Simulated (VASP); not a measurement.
All values below come from PBEsol GGA, VASP's PBE PAW potentials (set 64) (plane waves; VASP 6.6.1).

The input files of a VASP run:

File KPOINTS:
```
Automatic mesh
0
Gamma
6 6 6
0 0 0
```

### INCAR
```
SYSTEM = TlBr
PREC = Accurate; ENCUT = 530; LREAL = .FALSE.
LASPH = .TRUE.
EDIFF = 1E-7; NELM = 100; ALGO = Normal
LMAXMIX = 4
ISMEAR = 0; SIGMA = 0.05
GGA = PS
IBRION = 6; NSW = 1; ISIF = 3
POTIM = 0.015; NFREE = 2
LWAVE = .FALSE.; LCHARG = .FALSE.
```

**POSCAR**
```
TlBr
1
    3.9104678260    -0.0000000000    -0.0000000000
   -0.0000000000     3.9104678260    -0.0000000000
    0.0000000000    -0.0000000000     3.9104678260
Tl Br
1 1
Direct
  0.0000000000   0.0000000000   0.0000000000
  0.5000000000   0.5000000000   0.5000000000
```

POTCAR, in this order: Tl_d Br (PBE.64 set). Program: vasp_std.

The resulting files:

### OUTCAR
```
 ion  position               nearest neighbor table
   1  0.000  0.000  0.000-   2 3.39   2 3.39   2 3.39   2 3.39   2 3.39   2 3.39   2 3.39   2 3.39
  LATTYP: Found a simple cubic cell.
 ALAT       =     3.9104678260
 Subroutine PRICEL returns:
 Original cell was already a primitive cell.
 Subroutine GETGRP returns: Found 48 space group operations
The static configuration has the point symmetry O_h .
The dynamic configuration has the point symmetry O_h .
 Subroutine INISYM returns: Found 48 space group operations
 Subroutine IBZKPT returns following result:
 Found     20 irreducible k-points:

 Following reciprocal coordinates:
            Coordinates               Weight
  0.000000  0.000000  0.000000      1.000000
  0.166667  0.000000  0.000000      6.000000
  0.333333  0.000000  0.000000      6.000000
  0.500000  0.000000  0.000000      3.000000
  0.166667  0.166667  0.000000     12.000000
  0.333333  0.166667  0.000000     24.000000
  0.500000  0.166667  0.000000     12.000000
  0.333333  0.333333  0.000000     12.000000
  0.500000  0.333333  0.000000     12.000000
  0.500000  0.500000  0.000000      3.000000
...
```

### OUTCAR
```


 TOTAL ELASTIC MODULI (kBar)
 Direction    XX          YY          ZZ          XY          YZ          ZX
 --------------------------------------------------------------------------------
 XX         441.0799    191.1265    191.1265     -0.0000     -0.0000      0.0000
 YY         191.1265    441.0799    191.1265      0.0000      0.0000      0.0000
 ZZ         191.1265    191.1265    441.0799     -0.0000     -0.0000     -0.0000
 XY          -0.0000      0.0000     -0.0000    105.7628      0.0000      0.0000
 YZ          -0.0000      0.0000     -0.0000      0.0000    105.7628      0.0000
 ZX           0.0000      0.0000     -0.0000      0.0000      0.0000    105.7628
 --------------------------------------------------------------------------------
```
(Selected blocks of OUTCAR.)

The compound is TlBr in the CsCl type structure. It was relaxed first, which changed the volume by -6 %.
